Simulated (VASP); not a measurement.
VASP ran on this input.

File POSCAR:
```
PrN
1
    0.0000000000     2.6066250000     2.6066250000
    2.6066250000     0.0000000000     2.6066250000
    2.6066250000     2.6066250000     0.0000000000
Pr N
1 1
Direct
  0.5000000000   0.5000000000   0.5000000000
  0.0000000000   0.0000000000   0.0000000000
```

### INCAR
```
SYSTEM = PrN
PREC = Accurate
ENCUT = 520
EDIFF = 1E-6
NELM = 100
ALGO = Normal
LREAL = .FALSE.
LASPH = .TRUE.
ISMEAR = 0
SIGMA = 0.001
GGA = PE
LMAXMIX = 6
LWAVE = .FALSE.
LCHARG = .FALSE.
ISIF = 2
```

**KPOINTS**
```
Automatic mesh
0
Gamma
3 3 3
0 0 0
```

POTCAR, in this order: Pr_3 N (PBE.64 set). Program: vasp_std.

Output

### standard output
```
 POSCAR found type information on POSCAR PrN
 POSCAR found :  2 types and       2 ions
 Reading from existing POTCAR
 Reading from existing POTCAR
 LDA part: xc-table for (Slater+PW92), standard interpolation
 POSCAR, INCAR and KPOINTS ok, starting setup
 WAVECAR not read
 entering main loop
       N       E                     dE             d eps       ncg     rms          rms(c)
DAV:   1     0.901601404407E+02    0.90160E+02   -0.77217E+03    96   0.125E+03
DAV:   2    -0.121026262501E+02   -0.10226E+03   -0.94464E+02   108   0.264E+02
DAV:   3    -0.179995165901E+02   -0.58969E+01   -0.58503E+01   148   0.633E+01
DAV:   4    -0.182023968810E+02   -0.20288E+00   -0.20284E+00   108   0.101E+01
DAV:   5    -0.182099518307E+02   -0.75549E-02   -0.75547E-02   152   0.126E+00    0.105E+01
DAV:   6    -0.159119431816E+02    0.22980E+01   -0.16963E+01   108   0.289E+01    0.721E+00
DAV:   7    -0.155145052161E+02    0.39744E+00   -0.21084E+00   104   0.101E+01    0.277E+00
DAV:   8    -0.154204645997E+02    0.94041E-01   -0.49105E-01   124   0.525E+00    0.186E+00
DAV:   9    -0.154409290043E+02   -0.20464E-01   -0.22658E-01   112   0.312E+00    0.974E-01
DAV:  10    -0.154131877866E+02    0.27741E-01   -0.11721E-01   108   0.218E+00    0.173E-01
DAV:  11    -0.154136637313E+02   -0.47594E-03   -0.35145E-03   120   0.521E-01    0.898E-02
DAV:  12    -0.154139728347E+02   -0.30910E-03   -0.81758E-04   104   0.196E-01    0.105E-01
DAV:  13    -0.154137221263E+02    0.25071E-03   -0.55910E-04   108   0.152E-01    0.372E-02
DAV:  14    -0.154136917577E+02    0.30369E-04   -0.16415E-04   136   0.762E-02    0.482E-03
DAV:  15    -0.154136913737E+02    0.38396E-06   -0.44338E-06   116   0.166E-02
   1 F= -.15413691E+02 E0= -.15413691E+02  d E =-.536930E-17
```

**OUTCAR**
```
------------------------ aborting loop because EDIFF is reached ----------------------------------------
  FORCE on cell =-STRESS in cart. coord.  units (eV):
  Direction    XX          YY          ZZ          XY          YZ          ZX
  --------------------------------------------------------------------------------------
  Total        0.5484051      0.5484051      0.5484051      0.0000000      0.0000000      0.0000000
  in kB       24.8054113     24.8054113     24.8054113      0.0000000      0.0000000      0.0000000
  external PRESSURE =      24.8054113 kB  Pullay stress =       0.0000000 kB
  volume of cell :       35.42
      direct lattice vectors                 reciprocal lattice vectors
     0.000000000  2.606625000  2.606625000    -0.191818923  0.191818923  0.191818923
     2.606625000  0.000000000  2.606625000     0.191818923 -0.191818923  0.191818923
     2.606625000  2.606625000  0.000000000     0.191818923  0.191818923 -0.191818923
  FREE ENERGIE OF THE ION-ELECTRON SYSTEM (eV)
  ---------------------------------------------------
  free  energy   TOTEN  =       -15.4136913737 eV

  energy  without entropy=      -15.4136913737  energy(sigma->0) =      -15.41369137
```
(Selected blocks of OUTCAR.)

Q: The run ends quietly. Is anything wrong with it?

A: The cause: a metal was run with a tiny SIGMA on a coarse mesh. The run ends without an error. Against the sound run, the energy per atom (σ→0) rises by 0.117 eV/atom; the pressure rises by 2.12 GPa. To mend it, set ISMEAR = 1, set SIGMA = 0.1, correct KPOINTS.
KPOINTS:
```
Automatic mesh
0
Gamma
9 9 9
0 0 0
```
The mended run (PBE GGA, plane waves, VASP's PBE PAW potentials (set 64)) converges, and its OSZICAR ends with
```
   1 F= -.15648009E+02 E0= -.15647931E+02  d E =-.231922E-03
```

The structure comes from a computed database's PrN entry (Fm-3m); how it stands against other phases isn't given here. The cell was not relaxed at this level. The 4f electrons are frozen in the core of the lanthanide potential, so 4f levels, which can set the real gap, and their magnetism are missing.
